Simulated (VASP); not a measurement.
# B2Pd (Fm-3m) in VASP: further runs

One crystal, B2Pd, is run at these levels: PBE; tasks: single point, relaxation of cell and atoms.

Everything below comes from runs of VASP 6.6.1. Logs are shortened: lines on timing, memory, paths and dates and some standing lists are left out, and cuts for length are marked.

**1. The crystal as given**

It takes space group Fm-3m (No. 225, cubic). Conventional cell: a = 5.020 Å, b = 5.020 Å, c = 5.020 Å, α = 90.00°, β = 90.00°, γ = 90.00°. Around B (site symmetry -43m) lie 4 Pd at 2.17 Å. Around Pd (site symmetry m-3m) lie 8 B at 2.17 Å.

The cell was built by a generator and needn't be a form met in nature.

**2. Single point, PBE**

The input, INCAR:

```
ALGO = Normal
EDIFF = 1E-6
ENCUT = 520
GGA = PE
ISIF = 2
ISMEAR = 1
LASPH = True
LCHARG = True
LELF = True
LREAL = False
LVHAR = True
LWAVE = False
NBANDS = 15
NELM = 80
PREC = Accurate
SIGMA = 0.15
```

The input, KPOINTS:

```
k-points
0
Gamma
  16 16 16
```

The input, POSCAR:

```
B2Pd
1.0
    0.0000000000      2.5100920727      2.5100920727
    2.5100920727      0.0000000000      2.5100920727
    2.5100920727      2.5100920727      0.0000000000
B Pd
2 1
Direct
    0.2500000000      0.2500000000      0.2500000000
    0.7500000000      0.7500000000      0.7500000000
    0.0000000000      0.0000000000      0.0000000000
```

Potentials or basis: VASP PAW PBE potentials, release 64 (B, Pd).

Started as:

```bash
$ cat potpaw_PBE.64/B/POTCAR potpaw_PBE.64/Pd/POTCAR > POTCAR
$ mpirun -np 1 vasp_std > vasp.out
```

OUTCAR:

```text
EDIFF = 1E-6
   ENCUT = 520
   GGA = PE
   ISIF = 2
   ISMEAR = 1
   LASPH = True
   LREAL = False
   NELM = 80
   PREC = Accurate

 ion  position               nearest neighbor table
   1  0.250  0.250  0.250-   3 2.17   3 2.17   3 2.17   3 2.17
   2  0.750  0.750  0.750-   3 2.17   3 2.17   3 2.17   3 2.17
   3  0.000  0.000  0.000-   2 2.17   2 2.17   2 2.17   1 2.17   2 2.17   1 2.17   1 2.17   1 2.17

  LATTYP: Found a face centered cubic cell.
 ALAT       =     5.0201841454

  Lattice vectors:

 A1 = (   0.0000000000,   2.5100920727,   2.5100920727)
 A2 = (   2.5100920727,   0.0000000000,   2.5100920727)
 A3 = (   2.5100920727,   2.5100920727,   0.0000000000)

Analysis of symmetry for initial positions (statically):
=====================================================================
 Subroutine PRICEL returns:
 Original cell was already a primitive cell.

 Routine SETGRP: Setting up the symmetry group for a
 face centered cubic supercell.

 Subroutine GETGRP returns: Found 48 space group operations
 (whereof 48 operations were pure point group operations)
 out of a pool of 48 trial point group operations.

The static configuration has the point symmetry O_h .

Analysis of symmetry for dynamics (positions and initial velocities):
=====================================================================
 Subroutine PRICEL returns:
 Original cell was already a primitive cell.

 Routine SETGRP: Setting up the symmetry group for a
 face centered cubic supercell.

 Subroutine GETGRP returns: Found 48 space group operations
 (whereof 48 operations were pure point group operations)
 out of a pool of 48 trial point group operations.

The dynamic configuration has the point symmetry O_h .

 Subroutine INISYM returns: Found 48 space group operations
 (whereof 48 operations are pure point group operations),
 and found     1 'primitive' translations

----------------------------------------------------------------------------------------

                                     Primitive cell

  volume of cell :      31.6300

  direct lattice vectors                    reciprocal lattice vectors
     0.000000000  2.510092073  2.510092073    -0.199195880  0.199195880  0.199195880
     2.510092073  0.000000000  2.510092073     0.199195880 -0.199195880  0.199195880
     2.510092073  2.510092073  0.000000000     0.199195880  0.199195880 -0.199195880

  length of vectors
     3.549806252  3.549806252  3.549806252     0.345017385  0.345017385  0.345017385

  position of ions in fractional coordinates (direct lattice)
     0.250000000  0.250000000  0.250000000
     0.750000000  0.750000000  0.750000000
     0.000000000  0.000000000  0.000000000

  ion indices of the primitive-cell ions
   primitive index   ion index
                 1           1
                 2           2
                 3           3

----------------------------------------------------------------------------------------

 KPOINTS: k-points

Automatic generation of k-mesh.
 Grid dimensions read from file:
 generate k-points for:   16   16   16

 Generating k-lattice:

  Cartesian coordinates                     Fractional coordinates (reciprocal lattice)
    -0.012449743  0.012449743  0.012449743     0.062500000  0.000000000  0.000000000
     0.012449743 -0.012449743  0.012449743     0.000000000  0.062500000  0.000000000
     0.012449743  0.012449743 -0.012449743     0.000000000  0.000000000  0.062500000

  Length of vectors
     0.021563587  0.021563587  0.021563587

  Shift w.r.t. Gamma in fractional coordinates (k-lattice)
     0.000000000  0.000000000  0.000000000

 Subroutine IBZKPT returns following result:
 ===========================================

 Found    145 irreducible k-points:

 Following reciprocal coordinates:
            Coordinates               Weight
  0.000000  0.000000  0.000000      1.000000
  0.062500  0.000000  0.000000      8.000000
  0.125000  0.000000  0.000000      8.000000
  0.187500  0.000000  0.000000      8.000000
  0.250000  0.000000  0.000000      8.000000
  0.312500  0.000000  0.000000      8.000000
[... 16 lines left out ...]
 -0.125000  0.062500  0.000000     24.000000
 -0.062500  0.062500  0.000000     12.000000
 [... further k-points ...]
   k-points           NKPTS =    145   k-points in BZ     NKDIM =    145   number of bands    NBANDS=     15
   number of dos      NEDOS =    301   number of ions     NIONS =      3
   total plane-waves  NPLWV =  21952
   dimension x,y,z NGX =    28 NGY =   28 NGZ =   28
   dimension x,y,z NGXF=    56 NGYF=   56 NGZF=   56
   ions per type =               2   1
   NGX,Y,Z   is equivalent  to a cutoff of  13.11, 13.11, 13.11 a.u.
   NGXF,Y,Z  is equivalent  to a cutoff of  26.23, 26.23, 26.23 a.u.
 SYSTEM =  unknown system
   PREC   = accura    normal or accurate (medium, high low for compatibility)
   ISTART =      0    job   : 0-new  1-cont  2-samecut
   ICHARG =      2    charge: 1-file 2-atom 10-const
   ISPIN  =      1    spin polarized calculation?
   LNONCOLLINEAR =      F non collinear calculations
   LSORBIT =      F    spin-orbit coupling
   LASPH  =      T    aspherical Exc in radial PAW
   ENCUT  =  520.0 eV  38.22 Ry    6.18 a.u.   6.60  6.60  6.60*2*pi/ulx,y,z
   NELM   =     80;   NELMIN=  2; NELMDL= -5     # of ELM steps
   EDIFF  = 0.1E-05   stopping-criterion for ELM
   LREAL  =      F    real-space projection
   EDIFFG = 0.1E-04   stopping-criterion for IOM
   NSW    =      0    number of steps for IOM
   IBRION =     -1    ionic relax: 0-MD 1-quasi-New 2-CG
   NFREE  =      0    steps in history (QN), initial steepest desc. (CG)
   ISIF   =      2    stress and relaxation
   ISYM   =      2    0-nonsym 1-usesym 2-fastsym
   POTIM  = 0.5000    time-step for ionic-motion
   TEBEG  =    0.0;   TEEND  =   0.0 temperature during run
   PSTRESS=    0.0 pullay stress
   NELECT =      16.0000    total number of electrons
   NUPDOWN=      -1.0000    fix difference up-down
   EMIN   =  10.00;   EMAX   =-10.00  energy-range for DOS
   EFERMI =   0.00;   METHOD = LEGACY
   ISMEAR =     1;   SIGMA  =   0.15  broadening in eV -4-tet -1-fermi 0-gaus
   EFERMI_NEDOS =   21; number of points for ismear=-14 and -15
   IALGO  =     38    algorithm
   IMIX   =      4    mixing-type and parameters
     AMIX     =   0.40;   BMIX     =  1.00
     AMIX_MAG =   1.60;   BMIX_MAG =  1.00
  volume/ion in A,a.u.               =      10.54        71.15
  Fermi-wavevector in a.u.,A,eV,Ry     =   1.304413  2.464983 23.150227  1.701494
  Thomas-Fermi vector in A             =   2.435351
   LORBIT       =      0    0 simple, 1 ext, 2 COOP (PROOUT), +10 PAW based schemes
   GGA     = PE    functional components
   LHFCALC =     F    Hartree Fock is set to
   AEXX    =    0.0000 exact exchange contribution
   IVDW    =     0    specifies the selected vdW correction
   LEPSILON=     F    determine dielectric tensor
   LRPA    =     F    only Hartree local field effects (RPA)
 non-spin polarized calculation
 Methfessel and Paxton  Order N= 1 SIGMA  =   0.15
  energy-cutoff  :      520.00
  volume of cell :       31.63
 maximum number of plane-waves:       881
   NGX = 13   NGY = 13   NGZ = 13

 number of electron      15.9999999 magnetization

 Free energy of the ion-electron system (eV)
  ---------------------------------------------------
  ext. energy  EPLUGINS =         0.00000000
  ---------------------------------------------------
  free energy    TOTEN  =       -16.16874360 eV

  energy without entropy =      -16.16977508  energy(sigma->0) =      -16.16908743

 E-fermi :   8.1080     XC(G=0): -12.0937

 val. band max:        8.0830757332   @ k =   0.5000   0.2500   0.0625
 cond. band min:       8.1471077879   @ k =  -0.4375   0.1875   0.0000
 fundamental gap:      0.0640320547
 Fermi energy:         8.1080202012

 k-point     1 :       0.0000    0.0000    0.0000
  band No.  band energies     occupation
      1      -4.0799      2.00000
      2       1.3045      2.00000
      3       1.3045      2.00000
      4       1.3045      2.00000
      5       3.9852      2.00000
      6       3.9852      2.00000
      7       8.8124     -0.00000
      8      12.6576      0.00000
      9      12.6576      0.00000
     10      12.6576      0.00000
     11      13.1549      0.00000
     12      13.1549      0.00000
     13      13.1549      0.00000
     14      17.3943      0.00000
     15      17.3943      0.00000

 k-point     2 :       0.0625    0.0000    0.0000
  band No.  band energies     occupation
      1      -4.0142      2.00000
      2       1.2544      2.00000
      3       1.3370      2.00000
      4       1.3370      2.00000
      5       3.9672      2.00000
      6       3.9672      2.00000
      7       8.9043     -0.00000
      8      12.1894      0.00000
      9      12.4901      0.00000
     10      12.4901      0.00000
     11      13.1316      0.00000
     12      13.1530      0.00000
     13      13.1530      0.00000
     14      17.6056      0.00000
     15      17.6073      0.00000

 k-point     3 :       0.1250    0.0000    0.0000
  band No.  band energies     occupation
      1      -3.8194      2.00000
      2       1.1173      2.00000
      3       1.4288      2.00000
      4       1.4288      2.00000
      5       3.9226      2.00000
      6       3.9226      2.00000
      7       9.1179     -0.00000
      8      11.1578      0.00000
      9      12.0252      0.00000
     10      12.0252      0.00000
     11      13.0524      0.00000
     12      13.1750      0.00000
     13      13.1750      0.00000
     14      18.1795      0.00000
     15      18.1876      0.00000
[... 343 lines left out ...]
 k-point    23 :      -0.1250    0.0625    0.0000
  band No.  band energies     occupation
      1      -3.6698      2.00000
      2       1.0274      2.00000
      3       1.4818      2.00000
      4       1.5078      2.00000
      5       3.8073      2.00000
      6       3.9780      2.00000
      7       9.2297     -0.00000
      8      10.6238     -0.00000
      9      11.3069      0.00000
     10      12.0039      0.00000
     11      12.9261      0.00000
     12      13.1678      0.00000
     13      13.4239      0.00000
     14      18.1297      0.00000
     15      18.1331      0.00000

 k-point    24 :      -0.0625    0.0625    0.0000
  band No.  band energies     occupation
      1      -3.9053      2.00000
      2       1.1782      2.00000
      3       1.3839      2.00000
      4       1.3931      2.00000
      5       3.8958      2.00000
      6       3.9830      2.00000
      7       9.0431     -0.00000
      8      11.6573      0.00000
      9      11.9038      0.00000
     10      12.4046      0.00000
     11      13.0448      0.00000
     12      13.1610      0.00000
     13      13.2723      0.00000
     14      17.6517      0.00000
     15      17.7526      0.00000

 [... further k-points ...]
[... 5 lines left out ...]
  --------------------------------------------------------------------------------------
  -------------------------------------------------------------------------------------
  Total        0.6330907      0.6330907      0.6330907      0.0000000     -0.0000000      0.0000000
  in kB       32.0684179     32.0684179     32.0684179      0.0000000     -0.0000000      0.0000000
  external PRESSURE =      32.0684179 kB  Pullay stress =       0.0000000 kB

 VOLUME and BASIS-vectors are now :
 -----------------------------------------------------------------------------
  energy-cutoff  :      520.00
  volume of cell :       31.63
      direct lattice vectors                 reciprocal lattice vectors
     0.000000000  2.510092073  2.510092073    -0.199195880  0.199195880  0.199195880
     2.510092073  0.000000000  2.510092073     0.199195880 -0.199195880  0.199195880
     2.510092073  2.510092073  0.000000000     0.199195880  0.199195880 -0.199195880

 POSITION                                       TOTAL-FORCE (eV/Angst)
 -----------------------------------------------------------------------------------
      1.25505      1.25505      1.25505        -0.000000     -0.000000     -0.000000
      3.76514      3.76514      3.76514         0.000000      0.000000      0.000000
      0.00000      0.00000      0.00000         0.000000     -0.000000     -0.000000
 -----------------------------------------------------------------------------------
    total drift:                               -0.000000     -0.000000      0.000000

  FREE ENERGIE OF THE ION-ELECTRON SYSTEM (eV)
  ---------------------------------------------------
  free  energy   TOTEN  =       -16.1687436001 eV

  energy  without entropy=      -16.1697750759  energy(sigma->0) =      -16.16908743
```

It took 41 s on 1 thread of Intel Xeon Platinum 8488C (Sapphire Rapids), shared host; peak memory 0.21 GiB.

What came out:

| Quantity | Value |
| --- | --- |
| Free energy | -16.1687 eV |
| Pressure | 3.2 GPa |
| Band gap on the k mesh | none (metal or under the smearing width) |

Levels at points of the mesh, in eV from the Fermi level:
| k point | band 5 | band 6 | band 7 | band 8 | band 9 | band 10 | band 11 | band 12 |
| --- | --- | --- | --- | --- | --- | --- | --- | --- |
| (0.00, 0.00, 0.00) | -4.12 | -4.12 | 0.70 | 4.55 | 4.55 | 4.55 | 5.05 | 5.05 |
| (0.50, 0.00, 0.00) | -3.86 | -3.86 | -3.41 | 0.64 | 0.64 | 2.88 | 5.29 | 5.29 |
| (0.50, 0.50, 0.00) | -4.46 | -3.59 | -2.75 | -2.75 | -2.24 | 3.24 | 7.14 | 7.64 |

**3. Single point, PBE (cell and atoms relaxed tightly for phonons)**

The input, INCAR:

```
SYSTEM = B2Pd
ALGO     = Normal         ! electronic algorithm
EDIFF    = 1E-6           ! SCF threshold, eV
ENCUT    = 520            ! plane-wave cutoff, eV
GGA      = PE             ! functional
ISIF     = 2              ! what is computed and relaxed
ISMEAR   = 1              ! smearing method
LASPH    = .True.         ! aspherical terms in the spheres
LCHARG   = .True.         ! write CHGCAR
LELF     = .True.         ! ELF
LREAL    = .False.        ! projectors in reciprocal space
LVHAR    = .True.       
LWAVE    = .False.        ! write WAVECAR
NBANDS   = 15             ! bands
NELM     = 60             ! most SCF steps
PREC     = Accurate       ! precision mode
SIGMA    = 0.15           ! smearing width, eV
```

The input, KPOINTS:

```
k-points
0
Gamma
  16 16 16
  0 0 0
```

The input, POSCAR:

```
B2Pd
1.0
    0.0000000000      2.5227695204      2.5227695204
    2.5227695204      0.0000000000      2.5227695204
    2.5227695204      2.5227695204      0.0000000000
B Pd
2 1
Direct
    0.2500000000      0.2500000000      0.2500000000
    0.7500000000      0.7500000000      0.7500000000
    0.0000000000      0.0000000000      0.0000000000
```

Potentials or basis: VASP PAW PBE potentials, release 64 (B, Pd).

Started as:

```bash
$ cat potpaw_PBE.64/B/POTCAR potpaw_PBE.64/Pd/POTCAR > POTCAR
$ mpirun -np 1 vasp_std > vasp.out
```

Wall time 40 s (1 thread of Intel Xeon Platinum 8488C (Sapphire Rapids), shared host); peak memory 0.2 GiB.

The run converged. Its results:

```
Free energy            : -16.1737 eV
Pressure               : 0.0 GPa
Band gap on the k mesh : none (metal or under the smearing width)
```

Levels at points of the mesh, in eV from the Fermi level:
```csv
k point,band 5,band 6,band 7,band 8,band 9,band 10,band 11,band 12
"(0.00, 0.00, 0.00)",-4.06,-4.06,0.62,4.51,4.51,4.51,4.96,4.96
"(0.50, 0.00, 0.00)",-3.80,-3.80,-3.37,0.65,0.65,2.85,5.22,5.22
"(0.50, 0.50, 0.00)",-4.40,-3.54,-2.69,-2.69,-2.22,3.13,7.07,7.59
```

**4. Relaxation of cell and atoms, PBE (cell and atoms relaxed tightly for phonons)**

The input, INCAR:

```
PREC = Accurate ; ENCUT = 600
EDIFF = 1E-6 ; ISMEAR = 1
SIGMA = 0.15 ; LREAL = F
LASPH = T ; NELM = 100
ALGO = Normal ; ISIF = 3
LWAVE = F ; LCHARG = F
GGA = PE ; IBRION = 2
NSW = 80 ; EDIFFG = -0.001
```

The input, KPOINTS:

```
Automatic mesh
0
Gamma
  16 16 16
```

The input, POSCAR:

```
B2Pd
1.0
    0.0000000000      2.5226448839      2.5226448839
    2.5226448839      0.0000000000      2.5226448839
    2.5226448839      2.5226448839      0.0000000000
B Pd
2 1
Direct
    0.2500000000      0.2500000000      0.2500000000
    0.7500000000      0.7500000000      0.7500000000
    0.0000000000      0.0000000000      0.0000000000
```

Started as:

```bash
$ cat potpaw_PBE.64/B/POTCAR potpaw_PBE.64/Pd/POTCAR > POTCAR
$ mpirun -np 1 vasp_std > vasp.out
```

It took 44 s on 1 thread of Intel Xeon Platinum 8488C (Sapphire Rapids), shared host; peak memory 0.22 GiB.

Results (log left out):

```
Free energy             : -16.1748 eV
Pressure after relaxing : 0.0 GPa
Band gap on the k mesh  : none (metal or under the smearing width)
```

Final structure:
```
CELL_PARAMETERS angstrom
0.00000 2.52264 2.52264
2.52264 0.00000 2.52264
2.52264 2.52264 0.00000
ATOMIC_POSITIONS crystal
B 0.25000 0.25000 0.25000
B 0.75000 0.75000 0.75000
Pd 0.00000 0.00000 0.00000
```

Levels at points of the mesh, in eV from the Fermi level:
| k point | band 6 | band 7 | band 8 | band 9 | band 10 | band 11 |
| --- | --- | --- | --- | --- | --- | --- |
| (0.00, 0.00, 0.00) | -4.06 | 0.62 | 4.51 | 4.51 | 4.51 | 4.96 |
| (0.50, 0.00, 0.00) | -3.80 | -3.37 | 0.65 | 0.65 | 2.85 | 5.22 |
| (0.50, 0.50, 0.00) | -3.54 | -2.69 | -2.69 | -2.22 | 3.13 | 7.07 |

Caveat: the relaxation stopped at its first step, so nothing moved.

**5. Summary**

```tsv
task	cell	cutoff (eV)	gap on the mesh (eV)	pressure (GPa)
single point	as given	520	none	3.2
single point	cell and atoms relaxed tightly for phonons	520	none	0.0
relaxation of cell and atoms	relaxed from: cell and atoms relaxed tightly for phonons	600	none	0.0
```

Alike in all rows: level PBE; potentials or basis VASP PAW PBE potentials, release 64 (B, Pd); no spin polarisation; k mesh 16 × 16 × 16; smearing methfessel-paxton 0.15 eV.

Caveats: the relaxation stopped at its first step, so nothing moved (some runs).

Total energies depend on the potentials used, so only differences within one code and one set of settings carry meaning.
